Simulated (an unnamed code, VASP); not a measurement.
# GeSe2 in two plane-wave programs, part 2 of 2

Aim: how closely do two programs agree when they are given the same cell, functional and k mesh? The cell is generated by rule, not measured, and may not be a known phase. Of the first pair: The two relaxations start from unlike cells of this crystal (the structure described is the unnamed code's start), so only their ends are compared.

VASP 6.6.1 and the unnamed code.

So far: The starting structure; VASP: relaxation of cell and atoms, PBE, pair 1; the unnamed code: relaxation of cell and atoms, PBE, pair 1; Differences; the unnamed code: relaxation of cell and atoms, PBE, pair 2.

## 6. VASP: relaxation of cell and atoms, PBE, pair 2

Level of this step: PBE; plane waves and PAW (Ge_d, Se); invented cell (VASP).

The same cell, functional, mesh and smearing now go to VASP, with its own data sets.

Contents of INCAR:

```
SYSTEM = GeSe2
PREC = Accurate
ENCUT = 500
EDIFF = 1E-07
NELM = 120
ISMEAR = 0
SIGMA = 0.1
LREAL = .FALSE.
ALGO = Normal
GGA = PE
NBANDS = 19
LORBIT = 11
LWAVE = .FALSE.
LCHARG = .FALSE.
ISIF = 3
IBRION = 2
NSW = 80
EDIFFG = -0.005
LASPH = .TRUE.
GGA_COMPAT = .FALSE.
NELMIN = 4
KPAR = 2
```

Contents of POSCAR:

```
GeSe2
1.0
    0.0000000000      3.2959760000      3.2959760000
    3.2959760000      0.0000000000      3.2959760000
    3.2959760000      3.2959760000      0.0000000000
Ge Se
1 2
Direct
    0.0000000000      0.0000000000      0.0000000000
    0.2500000000      0.2500000000      0.2500000000
    0.7500000000      0.7500000000      0.7500000000
```

Contents of KPOINTS:

```
Automatic mesh
0
Gamma
12 12 12
0 0 0
```

The projector-augmented-wave data sets are Ge_d and Se (PBE family, release 64).

Run with:

```bash
> mpirun -np 2 vasp_std
```

Numbers of over 12 decimals in the logs are rounded to 6 here.

The log of the run:

```text
[... set-up lines as in an earlier step ...]
 entering main loop
       N       E                     dE             d eps       ncg     rms          rms(c)
DAV:   1     0.187167095578E+03    0.18717E+03   -0.12391E+04  3185   0.232E+03
DAV:   2     0.132545515667E+02   -0.17391E+03   -0.16834E+03  3075   0.552E+02
DAV:   3    -0.989275147394E+01   -0.23147E+02   -0.22708E+02  3297   0.119E+02
DAV:   4    -0.107502345680E+02   -0.85748E+00   -0.85247E+00  3115   0.242E+01
[...]
DAV:  11    -0.107302740561E+02   -0.30723E-05   -0.10053E-05  3445   0.434E-02    0.340E-03
DAV:  12    -0.107302748037E+02   -0.74759E-06   -0.21129E-06  2943   0.795E-03    0.218E-03
DAV:  13    -0.107302748700E+02   -0.66292E-07   -0.27449E-07  2552   0.507E-03
   1 F= -.10730275E+02 E0= -.10722441E+02  d E =-.107303E+02
[...]
N       E                     dE             d eps       ncg     rms          rms(c)
DAV:   1    -0.107349677511E+02   -0.46929E-02   -0.73739E-02  3540   0.397E+00    0.389E-01
DAV:   2    -0.107316752925E+02    0.32925E-02   -0.45997E-03  3585   0.103E+00    0.196E-01
DAV:   3    -0.107305606135E+02    0.11147E-02   -0.25312E-03  3576   0.663E-01    0.383E-02
DAV:   4    -0.107305140896E+02    0.46524E-04   -0.10976E-04  3583   0.146E-01    0.217E-02
DAV:   5    -0.107305021769E+02    0.11913E-04   -0.19053E-05  2984   0.477E-02    0.595E-03
DAV:   6    -0.107305022952E+02   -0.11832E-06   -0.71861E-07  3107   0.802E-03    0.261E-03
DAV:   7    -0.107305023007E+02   -0.54547E-08   -0.54489E-08  2036   0.162E-03
   2 F= -.10730502E+02 E0= -.10722668E+02  d E =-.227431E-03
 trial-energy change:   -0.000227  1 .order   -0.000249   -0.000515    0.000016
 step:   0.9597(harm=  0.9693)  dis= 0.00000  next Energy=   -10.730503 (dE=-0.228E-03)
 reached required accuracy - stopping structural energy minimisation
```

OUTCAR, selected parts (step 6):

```text
  Total       -0.0032680     -0.0032680     -0.0032680      0.0000000      0.0000000     -0.0000000
  in kB       -0.0727514     -0.0727514     -0.0727514      0.0000000      0.0000000     -0.0000000
  external PRESSURE =      -0.0727514 kB  Pullay stress =       0.0000000 kB

 POSITION                                       TOTAL-FORCE (eV/Angst)
 -----------------------------------------------------------------------------------
      6.60291      3.30145      3.30145        -0.000000     -0.000000     -0.000000
      1.65073      1.65073      1.65073         0.000000      0.000000      0.000000
      4.95218      4.95218      4.95218         0.000000     -0.000000     -0.000000
 -----------------------------------------------------------------------------------
    total drift:                                0.000000      0.000000      0.000000

  FREE ENERGIE OF THE ION-ELECTRON SYSTEM (eV)
  ---------------------------------------------------
  free  energy   TOTEN  =       -10.7305023007 eV

  energy  without entropy=      -10.7148335945  energy(sigma->0) =      -10.72266795

[... 1 part as in an earlier step ...]

[... 3 further parts left out ...]
[key lines of the parts left out:]
E-fermi :   3.7076
```

## 7. Differences

What differs besides the data sets and the points named for the pairs above, as far as they apply: the data sets hold 46 valence electrons in the unnamed code (on its PAW soft_1 files) and 26 in VASP. Total energies have different zeros and are not compared.

The two programs side by side:

| quantity | unnamed code | VASP | difference |
| --- | --- | --- | --- |
| volume (Å³) | 71.97 | 71.97 | +0.01 % |
| edge a after relaxation, in the typed setting (Å) | 4.669 | 4.669 | +0.00 % |

## 8. The unnamed code: relaxation of cell and atoms, PBE, pair 3

The relaxed volume is the usual yardstick between codes: in a stiff, nearly cubic crystal its relative difference is about their pressure difference at one cell divided by the bulk modulus. This pair takes another cell of the material, with 6 atoms against 3 for the pair before.

The cell is taken from a series of runs on this material, whose earlier steps may have relaxed, scaled, displaced or heated it; both programs get it as it stands.

Contents of input.yaml:

```yaml
crystal:
  lattice:
    - [3.7263053265, 0.0, 0.0]
    - [0.0, 3.7263053265, 0.0]
    - [0.0, 0.0, 12.4141183045]
  atoms:
    - { symbol: Ge, position: [0.5, 0.5, 0.5] }
    - { symbol: Ge, position: [0.0, 0.0, 0.0] }
    - { symbol: Se, position: [0.0, 0.5, 0.6235015209] }
    - { symbol: Se, position: [0.5, 0.0, 0.3764984791] }
    - { symbol: Se, position: [0.0, 0.5, 0.1235015209] }
    - { symbol: Se, position: [0.5, 0.0, 0.8764984791] }
kpoints:
  mp_grid: { grid: [10, 10, 4] }
hamiltonian:
  xc: pbe
  pseudopotentials: { kind: paw, paw: { folder: soft_1 } }
scf:
  occupations: { method: methfessel_paxton, width: 0.2 }
output:
  forces: true
  stress: true
  eigenvalues: true
relax:
  adjacent_minimum: "off"
  f_tol: 0.001
  max_steps: 60
  cell: { stress_tol: 0.01 }
```

Run with:

```bash
> dft run input.yaml --threads 4 --pin off --max-ram 10240MiB --backend cpu --events-out ev --progress --plain --runs-dir out
```

The log of the run:

```text
[...]
Crystal: 6 atoms, lattice volume = 172.374 Å³
Basis set: ecut = 420 eV, 3361 PW (Γ), exchange–correlation on 50×50×180 points (8 copies of the dense FFT grid, shifted against one another)
Bands: 56, of which v1, the nominal top of the filled ones, is band 46 counted from 1 (45 counted from 0)
Symmetry: 16 space group operations
[...]
k-points: 63 of 400
[...]
cell:  # Å, volume = 172.3349 Å³
    - [3.725706, 0.0, 0.0]
    - [0.0, 3.725706, 0.0]
    - [0.0, 0.0, 12.415269]
  atoms:
    - { symbol: Ge, position: [0.5, 0.5, 0.5] }
    - { symbol: Ge, position: [0, 0, 0] }
    - { symbol: Se, position: [0, 0.5, 0.623505] }
    - { symbol: Se, position: [0.5, 0, 0.376495] }
    - { symbol: Se, position: [0, 0.5, 0.123505] }
    - { symbol: Se, position: [0.5, 0, 0.876495] }
[key lines of the parts left out:]
SCF converged after 8 iterations
Free energy (F): -30467.615142 eV
Fermi energy:    5.765711 eV
P = ⅓ Tr σ = 0.0001 GPa (0.001 kbar)
```

The job ended after 41 s (4 threads of Arm Neoverse V2, shared host; peak memory 0.79 GiB).

## 9. VASP: relaxation of cell and atoms, PBE, pair 3

The same cell, functional, mesh and smearing now go to VASP, with its own data sets.

Changes to INCAR since step 6:

```diff
@@ -5,4 +5,4 @@
 NELM = 120
-ISMEAR = 0
-SIGMA = 0.1
+ISMEAR = 1
+SIGMA = 0.2
 LREAL = .FALSE.
@@ -10,3 +10,3 @@
 GGA = PE
-NBANDS = 19
+NBANDS = 32
 LORBIT = 11
```

Contents of POSCAR:

```
GeSe2
1.0
    3.7263050000      0.0000000000      0.0000000000
    0.0000000000      3.7263050000      0.0000000000
    0.0000000000      0.0000000000     12.4141180000
Ge Se
2 4
Direct
    0.5000001342      0.5000001342      0.5000000000
    0.0000000000      0.0000000000      0.0000000000
    0.0000000000      0.5000001342      0.6235015649
    0.5000001342      0.0000000000      0.3764985156
    0.0000000000      0.5000001342      0.1235014844
    0.5000001342      0.0000000000      0.8764985156
```

Contents of KPOINTS:

```
Automatic mesh
0
Gamma
10 10 4
0 0 0
```

Run with:

```bash
> mpirun -np 2 vasp_std
```

The log of the run:

```text
[banner, memory and clock lines left out]
running    2 mpi-ranks, on    1 nodes
[...]
LDA part: xc-table for (Slater+PW92), standard interpolation
 POSCAR, INCAR and KPOINTS ok, starting setup
[...]
entering main loop
       N       E                     dE             d eps       ncg     rms          rms(c)
DAV:   1     0.472230421234E+03    0.47223E+03   -0.23735E+04  5048   0.259E+03
DAV:   2     0.508700955214E+02   -0.42136E+03   -0.40940E+03  4304   0.721E+02
DAV:   3    -0.210800357301E+02   -0.71950E+02   -0.70515E+02  5000   0.171E+02
DAV:   4    -0.247646019445E+02   -0.36846E+01   -0.36761E+01  4512   0.480E+01
[...]
DAV:  12    -0.243173357825E+02   -0.43659E-05   -0.11918E-05  5304   0.277E-02    0.978E-03
DAV:  13    -0.243173377237E+02   -0.19412E-05   -0.49303E-06  4328   0.116E-02    0.168E-03
DAV:  14    -0.243173378195E+02   -0.95797E-07   -0.25319E-07  3984   0.323E-03
   1 F= -.24317338E+02 E0= -.24318814E+02  d E =-.243173E+02
[...]
DAV:   4    -0.243173647226E+02    0.33632E-05   -0.10872E-05  5264   0.304E-02    0.668E-03
DAV:   5    -0.243173635366E+02    0.11860E-05   -0.11552E-06  5256   0.852E-03    0.148E-03
DAV:   6    -0.243173635806E+02   -0.43997E-07   -0.13511E-07  3264   0.320E-03
   2 F= -.24317364E+02 E0= -.24318838E+02  d E =-.257611E-04
 trial-energy change:   -0.000026  1 .order   -0.000030   -0.000099    0.000040
 step:   0.6775(harm=  0.7131)  dis= 0.00053  next Energy=   -24.317370 (dE=-0.323E-04)
[...]
N       E                     dE             d eps       ncg     rms          rms(c)
DAV:   1    -0.243173912759E+02   -0.27739E-04   -0.56535E-04  5696   0.262E-01    0.301E-02
DAV:   2    -0.243173763054E+02    0.14970E-04   -0.52579E-05  5848   0.859E-02    0.160E-02
DAV:   3    -0.243173707854E+02    0.55200E-05   -0.10801E-05  5600   0.349E-02    0.423E-03
DAV:   4    -0.243173709057E+02   -0.12025E-06   -0.11147E-06  4592   0.976E-03    0.214E-03
DAV:   5    -0.243173711342E+02   -0.22849E-06   -0.11280E-07  2688   0.314E-03    0.380E-04
DAV:   6    -0.243173711514E+02   -0.17231E-07   -0.29635E-08  2432   0.156E-03
   3 F= -.24317371E+02 E0= -.24318846E+02  d E =-.333319E-04
[...]
reached required accuracy - stopping structural energy minimisation
```

From OUTCAR (step 9):

```text
  Total       -0.0210485     -0.0210485     -0.0071487      0.0000000      0.0000000      0.0000000
  in kB       -0.1955473     -0.1955473     -0.0664137      0.0000000      0.0000000      0.0000000
  external PRESSURE =      -0.1525028 kB  Pullay stress =       0.0000000 kB

 POSITION                                       TOTAL-FORCE (eV/Angst)
 -----------------------------------------------------------------------------------
      1.86321      1.86321      6.20964         0.000000      0.000000      0.000000
      0.00000      0.00000      0.00000        -0.000000      0.000000      0.000000
     -0.00000      1.86321      7.74397         0.000000      0.000000      0.002958
      1.86321      0.00000      4.67531         0.000000      0.000000     -0.002958
     -0.00000      1.86321      1.53433         0.000000      0.000000      0.002958
      1.86321      0.00000     10.88495        -0.000000      0.000000     -0.002958
 -----------------------------------------------------------------------------------
    total drift:                               -0.000645     -0.000645     -0.000328

  FREE ENERGIE OF THE ION-ELECTRON SYSTEM (eV)
  ---------------------------------------------------
  free  energy   TOTEN  =       -24.3173711514 eV

  energy  without entropy=      -24.3217963301  energy(sigma->0) =      -24.31884621

[... 1 part as in an earlier step ...]

[... 3 further parts left out ...]
[key lines of the parts left out:]
E-fermi :   2.3961
```

The run keeps the 16 symmetry operations of its start, so it cannot find a distortion of lower symmetry.

## 10. Comparison

What differs besides the data sets and the points named for the pairs above, as far as they apply: the data sets hold 92 valence electrons in the unnamed code (on its PAW soft_1 files) and 52 in VASP. Total energies have different zeros and are not compared.

Compared:

| quantity | unnamed code | VASP | difference |
| --- | --- | --- | --- |
| volume (Å³) | 172.33 | 172.46 | -0.07 % |
| edge a after relaxation, in the typed setting (Å) | 3.726 | 3.726 | -0.02 % |
| edge c after relaxation, in the typed setting (Å) | 12.415 | 12.419 | -0.03 % |

Our record labels this cell a metal in the unnamed code alone; each run is judged by its own test, so with a small gap or wide smearing the label says little about the levels.

## 11. Summary of results

```json
{"difference in volume (relaxation of cell and atoms, PBE, pair 1)": "-0.15 %", "difference in volume (relaxation of cell and atoms, PBE, pair 2)": "0.0060 %", "difference in volume (relaxation of cell and atoms, PBE, pair 3)": "-0.070 %"}
```

**Reading.** The difference in volume is -0.15 % (relaxation of cell and atoms, PBE, pair 1), within the 1.2 % picked in this series as the mark of a large difference, as far as the stopping tolerances let one tell. The data sets hold unlike numbers of valence electrons (46 in the unnamed code and 26 in VASP and 92 in the unnamed code and 52 in VASP), so part of the differences may come from the potentials. 2 further pairs of this series are not shown here. Such differences can come from data sets, numerical settings and the points named under the comparisons, not from the functional's error against experiment.

[Lines on the potential files, build, host, timing and source positions are cut from VASP's logs without a mark.]

[Logs are printed without paths, hosts, clocks, repeated set-up lines and the standing remarks that a program may print on its own settings, such as how far it seeks lower states.]

[Hosts, paths, dates, database ids (printed as entryN), source tags and the programs' standing remarks are cut or masked in the printed files.]

[VASP runs that did not converge can be left out without a line of their own.]
